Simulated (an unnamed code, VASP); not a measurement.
# Hf3WO8 (doped fluorite prototype): VASP beside the unnamed code, part 2 of 2

One calculation is typed for both programs; each brings its own data sets. How far apart do they land? The cell is invented: As first built, before any earlier steps moved the atoms or strained the cell (in the runner's words): doped fluorite prototype, lattice typed by the model. It may not be a known or stable phase. The two relaxations start from unlike cells of this crystal (the structure described is the unnamed code's start), so only their ends are compared.

VASP 6.6.1 and the unnamed code.

So far: Set-up; the unnamed code: relaxation of cell and atoms, PBEsol.

## Step 3: VASP: relaxation of cell and atoms, PBEsol

Level of this step: PBEsol, spin-polarised from a ferromagnetic start; plane waves and PAW (W, Hf_pv, O); invented cell (VASP).

Its own start cell and the same functional, mesh and smearing now go to VASP, with its own data sets.

Lines of VASP's logs that name or quote its potential files are left out.

Contents of INCAR:

```
SYSTEM = Hf3WO8
PREC = Accurate
ENCUT = 600
EDIFF = 1E-07
NELM = 200
ISMEAR = -1
SIGMA = 0.05
LREAL = .FALSE.
ALGO = Normal
GGA = PS
NBANDS = 61
ISPIN = 2
MAGMOM = 1.03 0.01 0.01 0.01 0.02 0.02 0.02 0.02 0.02 0.02 0.02 0.02
LASPH = .TRUE.
LMAXMIX = 4
LORBIT = 11
LWAVE = .FALSE.
LCHARG = .FALSE.
ISIF = 3
IBRION = 2
NSW = 80
EDIFFG = -0.005
GGA_COMPAT = .FALSE.
NELMIN = 4
KPAR = 2
```

Contents of POSCAR:

```
Hf3WO8
1.0
    4.9949129035      0.0000000000      0.0000000000
    0.0000000000      4.9949129035      0.0000000000
    0.0000000000      0.0000000000      4.9949129035
W Hf O
1 3 8
Direct
    0.0000000000      0.0000000000      0.0000000000
    0.0000000000      0.5000000000      0.5000000000
    0.5000000000      0.0000000000      0.5000000000
    0.5000000000      0.5000000000      0.0000000000
    0.2482674723      0.2482674723      0.2482674723
    0.7517325277      0.7517325277      0.2482674723
    0.7517325277      0.2482674723      0.7517325277
    0.2482674723      0.7517325277      0.7517325277
    0.2482674723      0.2482674723      0.7517325277
    0.7517325277      0.7517325277      0.7517325277
    0.2482674723      0.7517325277      0.2482674723
    0.7517325277      0.2482674723      0.2482674723
```

Contents of KPOINTS:

```
Automatic mesh
0
Gamma
5 5 5
0 0 0
```

The projector-augmented-wave data sets are W, Hf_pv and O (PBE family, release 64).

On the command line:

```
$ mpirun -np 2 vasp_std
```

Numbers of over 12 decimals in the logs are rounded to 6 here.

Log:

```text
[banner, memory and clock lines left out]
running    2 mpi-ranks, on    1 nodes
 distrk:  each k-point on    1 cores,    2 groups
 distr:  one band on    1 cores,    1 groups

 POSCAR found type information on POSCAR W HfO
 POSCAR found :  3 types and      12 ions
|                                                                             |
|               ----> ADVICE to this user running VASP <----                  |
|                                                                             |
|     You enforced a specific xc type in the INCAR file but a different       |
|     [... a line on the potential file left out ...]
|     I HOPE YOU KNOW WHAT YOU ARE DOING!                                     |
|                                                                             |

 LDA part: xc-table for (Slater+PW92), standard interpolation
 POSCAR, INCAR and KPOINTS ok, starting setup
 FFT: planning ... GRIDC
 FFT: planning ... GRID_SOFT
 FFT: planning ... GRID
 WAVECAR not read
 entering main loop
       N       E                     dE             d eps       ncg     rms          rms(c)
DAV:   1     0.539990222445E+03    0.53999E+03   -0.50156E+04  2488   0.153E+03
DAV:   2    -0.105923783366E+03   -0.64591E+03   -0.61606E+03  2994   0.393E+02
DAV:   3    -0.143217114743E+03   -0.37293E+02   -0.36914E+02  2923   0.837E+01
DAV:   4    -0.143746009893E+03   -0.52890E+00   -0.52635E+00  3072   0.108E+01
DAV:   5    -0.143754837880E+03   -0.88280E-02   -0.88214E-02  3000   0.127E+00    0.994E+01
DAV:   6    -0.124294675584E+03    0.19460E+02   -0.78764E+01  2846   0.361E+01    0.753E+01
DAV:   7    -0.123763141387E+03    0.53153E+00   -0.55111E+00  3040   0.117E+01    0.493E+01
DAV:   8    -0.123631802022E+03    0.13134E+00   -0.91337E-01  2816   0.489E+00    0.145E+01
DAV:   9    -0.123637460461E+03   -0.56584E-02   -0.30593E-01  2780   0.233E+00    0.312E+00
DAV:  10    -0.123630376792E+03    0.70837E-02   -0.17829E-02  2987   0.670E-01    0.179E+00
DAV:  11    -0.123629871295E+03    0.50550E-03   -0.36856E-03  3047   0.267E-01    0.392E-01
DAV:  12    -0.123629892212E+03   -0.20917E-04   -0.22911E-04  2931   0.706E-02    0.130E-01
DAV:  13    -0.123629918017E+03   -0.25805E-04   -0.10006E-04  2950   0.393E-02    0.157E-01
DAV:  14    -0.123629929003E+03   -0.10987E-04   -0.19088E-05  2726   0.206E-02    0.345E-02
DAV:  15    -0.123629931389E+03   -0.23859E-05   -0.34658E-06  2896   0.760E-03    0.273E-02
DAV:  16    -0.123629931107E+03    0.28233E-06   -0.24112E-07  2518   0.243E-03    0.113E-02
DAV:  17    -0.123629931066E+03    0.41052E-07   -0.81535E-08  1818   0.125E-03
   1 F= -.12362993E+03 E0= -.12362986E+03  d E =-.123630E+03  mag=     1.9995
 curvature:   0.00 expect dE= 0.000E+00 dE for cont linesearch  0.000E+00
 trial: gam= 0.00000 g(F)=  0.200E-07 g(S)=  0.818E-04 ort = 0.000E+00 (trialstep = 0.100E+01)
 search vector abs. value=  0.819E-04
 bond charge predicted
       N       E                     dE             d eps       ncg     rms          rms(c)
DAV:   1    -0.123630290022E+03   -0.35892E-03   -0.96576E-03  2650   0.475E-01    0.352E-01
DAV:   2    -0.123629969953E+03    0.32007E-03   -0.13998E-03  2709   0.163E-01    0.115E-01
DAV:   3    -0.123629918220E+03    0.51733E-04   -0.57914E-05  2829   0.434E-02    0.495E-02
DAV:   4    -0.123629905072E+03    0.13148E-04   -0.33590E-05  2837   0.251E-02    0.410E-02
DAV:   5    -0.123629904598E+03    0.47383E-06   -0.21525E-06  3110   0.588E-03    0.412E-02
DAV:   6    -0.123629904847E+03   -0.24861E-06   -0.34005E-08  1650   0.826E-04    0.477E-02
DAV:   7    -0.123629902936E+03    0.19112E-05   -0.76902E-07  2626   0.289E-03    0.100E-02
DAV:   8    -0.123629902936E+03   -0.20100E-09   -0.25430E-08  1547   0.746E-04
   2 F= -.12362990E+03 E0= -.12362983E+03  d E =0.281300E-04  mag=     1.9996
 trial-energy change:    0.000028  1 .order    0.000029   -0.000082    0.000139
 step:   0.3734(harm=  0.3706)  dis= 0.00000  next Energy=  -123.629946 (dE=-0.153E-04)
 bond charge predicted
       N       E                     dE             d eps       ncg     rms          rms(c)
DAV:   1    -0.123630094590E+03   -0.19165E-03   -0.37965E-03  2626   0.298E-01    0.226E-01
DAV:   2    -0.123629969612E+03    0.12498E-03   -0.55291E-04  2651   0.102E-01    0.731E-02
DAV:   3    -0.123629949349E+03    0.20263E-04   -0.23103E-05  2828   0.274E-02    0.318E-02
DAV:   4    -0.123629944974E+03    0.43745E-05   -0.13109E-05  2827   0.156E-02    0.263E-02
DAV:   5    -0.123629945169E+03   -0.19464E-06   -0.81608E-07  2932   0.365E-03    0.258E-02
DAV:   6    -0.123629945069E+03    0.10048E-06   -0.19821E-08  1512   0.629E-04    0.304E-02
DAV:   7    -0.123629946010E+03   -0.94139E-06   -0.28849E-07  2198   0.180E-03    0.412E-03
DAV:   8    -0.123629946039E+03   -0.29478E-07   -0.14434E-08  1400   0.553E-04
   3 F= -.12362995E+03 E0= -.12362987E+03  d E =-.149735E-04  mag=     1.9996
 curvature:  -0.19 expect dE=-0.113E-08 dE for cont linesearch -0.923E-09
 trial: gam= 0.00000 g(F)=  0.102E-08 g(S)=  0.505E-08 ort =-0.639E-06 (trialstep = 0.875E+00)
 search vector abs. value=  0.617E-08
 reached required accuracy - stopping structural energy minimisation
```

From OUTCAR (step 3):

```text
ion  position               nearest neighbor table
   1  0.000  0.000  0.000-   5 2.15   6 2.15   7 2.15   8 2.15   9 2.15  10 2.15  11 2.15  12 2.15
                             4 3.53   2 3.53   3 3.53   2 3.53   3 3.53   2 3.53   4 3.53   2 3.53
   2  0.000  0.500  0.500-   5 2.17   6 2.17   7 2.17   8 2.17   9 2.17  10 2.17  11 2.17  12 2.17
                             4 3.53   1 3.53   3 3.53   1 3.53   4 3.53   1 3.53   3 3.53   1 3.53
   3  0.500  0.000  0.500-   5 2.17   6 2.17   7 2.17   8 2.17   9 2.17  10 2.17  11 2.17  12 2.17
                             4 3.53   1 3.53   2 3.53   1 3.53   4 3.53   2 3.53   4 3.53   4 3.53
   4  0.500  0.500  0.000-   5 2.17   6 2.17   7 2.17   8 2.17   9 2.17  10 2.17  11 2.17  12 2.17
                             3 3.53   1 3.53   2 3.53   2 3.53   3 3.53   1 3.53   3 3.53   3 3.53
   5  0.248  0.248  0.248-   1 2.15   2 2.17   3 2.17   4 2.17
   6  0.752  0.752  0.248-   1 2.15   2 2.17   3 2.17   4 2.17
   7  0.752  0.248  0.752-   1 2.15   2 2.17   3 2.17   4 2.17
   8  0.248  0.752  0.752-   1 2.15   2 2.17   3 2.17   4 2.17
   9  0.248  0.248  0.752-   1 2.15   2 2.17   3 2.17   4 2.17
  10  0.752  0.752  0.752-   1 2.15   2 2.17   3 2.17   4 2.17
  11  0.248  0.752  0.248-   1 2.15   2 2.17   3 2.17   4 2.17
  12  0.752  0.248  0.248-   1 2.15   2 2.17   3 2.17   4 2.17

  LATTYP: Found a simple cubic cell.
 ALAT       =     4.9949129035

 Subroutine GETGRP returns: Found 48 space group operations
 (whereof 48 operations were pure point group operations)

The static configuration has the point symmetry O_h .

 Found     10 irreducible k-points:

   k-points           NKPTS =     10   k-points in BZ     NKDIM =     10   number of bands    NBANDS=     61

   dimension x,y,z NGX =    40 NGY =   40 NGZ =   40
   dimension x,y,z NGXF=    80 NGYF=   80 NGZF=   80

   ENCUT  =  600.0 eV  44.10 Ry    6.64 a.u.   9.98  9.98  9.98*2*pi/ulx,y,z

   NELECT =      84.0000    total number of electrons

 k-points in reciprocal lattice and weights: Automatic mesh
   0.00000000  0.00000000  0.00000000       0.008
   0.20000000  0.00000000  0.00000000       0.048
   0.40000000  0.00000000  0.00000000       0.048
   0.20000000  0.20000000  0.00000000       0.096
   0.40000000  0.20000000  0.00000000       0.192
   0.40000000  0.40000000  0.00000000       0.096
   0.20000000  0.20000000  0.20000000       0.064
   0.40000000  0.20000000  0.20000000       0.192
   0.40000000  0.40000000  0.20000000       0.192
   0.40000000  0.40000000  0.40000000       0.064

 average (electrostatic) potential at core
       1 -40.0923       2 -36.4985       3 -36.4985       4 -36.4985       5 -69.3649
       6 -69.3649       7 -69.3649       8 -69.3649       9 -69.3649      10 -69.3649
      11 -69.3649      12 -69.3649

 E-fermi :   7.3302

 spin component 1
 k-point     1 :       0.0000    0.0000    0.0000
  band No.  band energies     occupation
    ...
     39       4.4076      1.00000
     40       4.4894      1.00000
     41       4.4894      1.00000
     42       6.0523      1.00000
     43       6.0530      1.00000
     44       7.7448      0.00025
     45       8.3943      0.00000
     46       8.3943      0.00000
     47       9.5035      0.00000
     48       9.5036      0.00000
    ...

 k-point     2 :       0.2000    0.0000    0.0000
  band No.  band energies     occupation
    ...
     39       3.8260      1.00000
     40       4.3670      1.00000
     41       4.4152      1.00000
     42       6.2126      1.00000
     43       6.2941      1.00000
     44       8.0812      0.00000
     45       8.6198      0.00000
     46       8.6954      0.00000
     47       9.4588      0.00000
     48       9.5344      0.00000
    ...

 k-point     3 :       0.4000    0.0000    0.0000
  band No.  band energies     occupation
    ...
     39       3.8043      1.00000
     40       4.2447      1.00000
     41       4.2848      1.00000
     42       6.4351      1.00000
     43       6.5175      1.00000
     44       8.7744      0.00000
     45       9.0701      0.00000
     46       9.1124      0.00000
     47       9.3744      0.00000
     48       9.4106      0.00000
    ...

 k-point     4 :       0.2000    0.2000    0.0000
  band No.  band energies     occupation
    ...
     39       3.6836      1.00000
     40       3.8442      1.00000
     41       4.2496      1.00000
     42       6.3294      1.00000
     43       6.5077      1.00000
     44       8.2753      0.00000
     45       8.7842      0.00000
     46       8.9402      0.00000
     47       9.2327      0.00000
     48       9.5146      0.00000
    ...

 k-point     5 :       0.4000    0.2000    0.0000
  band No.  band energies     occupation
    ...
     39       3.7134      1.00000
     40       3.8194      1.00000
     41       3.9528      1.00000
     42       6.4306      1.00000
     43       6.7442      0.99999
     44       8.4561      0.00000
     45       9.0185      0.00000
     46       9.2379      0.00000
     47       9.3165      0.00000
     48       9.3926      0.00000
    ...

 k-point     6 :       0.4000    0.4000    0.0000
  band No.  band energies     occupation
    ...
     39       3.5868      1.00000
     40       3.6464      1.00000
     41       3.8174      1.00000
     42       6.3689      1.00000
     43       7.0239      0.99782
     44       7.9109      0.00001
     45       8.9448      0.00000
     46       9.0322      0.00000
     47       9.6498      0.00000
     48       9.7146      0.00000
    ...

  Total       -0.0006473     -0.0006473     -0.0006473     -0.0000000     -0.0000000      0.0000000
  in kB       -0.0083190     -0.0083190     -0.0083190     -0.0000000     -0.0000000      0.0000000
  external PRESSURE =      -0.0083190 kB  Pullay stress =       0.0000000 kB

  energy-cutoff  :      600.00
  volume of cell :      124.67
      direct lattice vectors                 reciprocal lattice vectors
     4.995530598 -0.000000000 -0.000000000     0.200178936 -0.000000000  0.000000000
     0.000000000  4.995530598  0.000000000     0.000000000  0.200178936  0.000000000
    -0.000000000  0.000000000  4.995530598     0.000000000 -0.000000000  0.200178936

 POSITION                                       TOTAL-FORCE (eV/Angst)
 -----------------------------------------------------------------------------------
      4.99553      4.99553      0.00000        -0.000000      0.000000     -0.000000
      4.99553      2.49777      2.49777        -0.000000      0.000000     -0.000000
      2.49777      4.99553      2.49777        -0.000000      0.000000     -0.000000
      2.49777      2.49777      0.00000        -0.000000      0.000000     -0.000000
      1.24023      1.24023      1.24023         0.000030      0.000030      0.000030
      3.75530      3.75530      1.24023        -0.000030     -0.000030      0.000030
      3.75530      1.24023      3.75530        -0.000030      0.000030     -0.000030
      1.24023      3.75530      3.75530         0.000030     -0.000030     -0.000030
      1.24023      1.24023      3.75530         0.000030      0.000030     -0.000030
      3.75530      3.75530      3.75530        -0.000030     -0.000030     -0.000030
      1.24023      3.75530      1.24023         0.000030     -0.000030      0.000030
      3.75530      1.24023      1.24023        -0.000030      0.000030      0.000030
 -----------------------------------------------------------------------------------
    total drift:                                0.000000     -0.000000      0.000000

  FREE ENERGIE OF THE ION-ELECTRON SYSTEM (eV)
  ---------------------------------------------------
  free  energy   TOTEN  =      -123.6299460395 eV

  energy  without entropy=     -123.6297973041  energy(sigma->0) =     -123.62987167

 reached required accuracy - stopping structural energy minimisation

 total charge
# of ion       s       p       d       tot
------------------------------------------
    1        0.485   0.645   3.942   5.072
    2        0.311   6.636   1.441   8.388
    3        0.311   6.636   1.441   8.388
    4        0.311   6.636   1.441   8.388
    5        1.553   3.541   0.000   5.095
    6        1.553   3.541   0.000   5.095
    7        1.553   3.541   0.000   5.095
    8        1.553   3.541   0.000   5.095
    9        1.553   3.541   0.000   5.095
   10        1.553   3.541   0.000   5.095
   11        1.553   3.541   0.000   5.095
   12        1.553   3.541   0.000   5.095
--------------------------------------------------
tot         13.844  48.883   8.265  70.991

 magnetization (x)
# of ion       s       p       d       tot
------------------------------------------
    1        0.021   0.017   1.685   1.723
    2        0.006   0.010   0.016   0.032
    3        0.006   0.010   0.016   0.032
    4        0.006   0.010   0.016   0.032
    5       -0.000   0.012   0.000   0.012
    6       -0.000   0.012   0.000   0.012
    7       -0.000   0.012   0.000   0.012
    8       -0.000   0.012   0.000   0.012
    9       -0.000   0.012   0.000   0.012
   10       -0.000   0.012   0.000   0.012
   11       -0.000   0.012   0.000   0.012
   12       -0.000   0.012   0.000   0.012
--------------------------------------------------
tot          0.038   0.143   1.733   1.914

[... 6 further parts left out ...]
```

CONTCAR:

```
Hf3WO8
   1.00000000000000
     4.9955305984890890   -0.0000000000000000   -0.0000000000000000
     0.0000000000000000    4.9955305984890890    0.0000000000000000
    -0.0000000000000000    0.0000000000000000    4.9955305984890890
  W               Hf              O
     1     3     8
Direct
     1.0000000000000000    1.0000000000000000    0.0000000000000000
     1.0000000000000000    0.5000000000000000    0.5000000000000000
     0.5000000000000000    1.0000000000000000    0.5000000000000000
     0.5000000000000000    0.5000000000000000    0.0000000000000000
     0.2482679467021612    0.2482679467021612    0.2482679467021612
     0.7517320532978389    0.7517320532978389    0.2482679467021612
     0.7517320532978389    0.2482679467021612    0.7517320532978389
     0.2482679467021612    0.7517320532978389    0.7517320532978389
     0.2482679467021612    0.2482679467021612    0.7517320532978389
     0.7517320532978389    0.7517320532978389    0.7517320532978389
     0.2482679467021612    0.7517320532978389    0.2482679467021612
     0.7517320532978389    0.2482679467021612    0.2482679467021612
```

The cell holds one magnetic atom, so no antiferromagnetic order fits into it. Harder data sets than Hf_pv exist (the GW ones), and pressures, volumes and forces can shift noticeably with them.

## Step 4: Differences

Known differences besides the potentials themselves: VASP starts from the moments at which the unnamed code ended; the data sets hold 140 valence electrons in the unnamed code (on its default PAW (the set named soft_2) files) and 84 in VASP; the cutoff is 420 eV in the unnamed code and 600 eV in VASP; the unnamed code makes its cores anew for this functional, VASP keeps those of its PBE data sets; the unnamed code adds a Pulay correction to the stress that steers its cell, VASP none; site moments are counted in spheres of each program's own size. Total energies have different zeros and are not compared.

Compared:

| quantity | unnamed code | VASP | difference |
| --- | --- | --- | --- |
| volume (Å³) | 126.09 | 124.67 | +1.15 % |
| edge a after relaxation, in the typed setting (Å) | 5.014 | 4.995 | +0.38 % |
| total moment (μB) | 2.00 | 2.00 | 0.00 |
| moment on W1 (μB) | 1.03 | 1.72 | -0.69 |

The total moments and the pattern agree; the site moments differ because the programs count them in spheres of different size.

## Step 5: Summary of results

| Quantity | Value |
| --- | --- |
| difference in volume (relaxation of cell and atoms, PBEsol) | 1.1 % |

**Reading.** The difference in volume is 1.1 % (relaxation of cell and atoms, PBEsol), at about the 1.2 % picked in this series as the mark of a large difference, as far as the stopping tolerances let one tell. The data sets hold unlike numbers of valence electrons (140 in the unnamed code and 84 in VASP), so part of the differences may come from the potentials. Such differences can come from data sets, numerical settings and the points named under the comparisons, not from the functional's error against experiment.

[Lines on the potential files, build, host, timing and source positions are cut from VASP's logs without a mark.]

[Logs are printed without paths, hosts, clocks, repeated set-up lines and the standing remarks that a program may print on its own settings, such as how far it seeks lower states.]

[Hosts, paths, dates, database ids (printed as entryN), source tags and the programs' standing remarks are cut or masked in the printed files.]

[VASP runs that did not converge can be left out without a line of their own.]
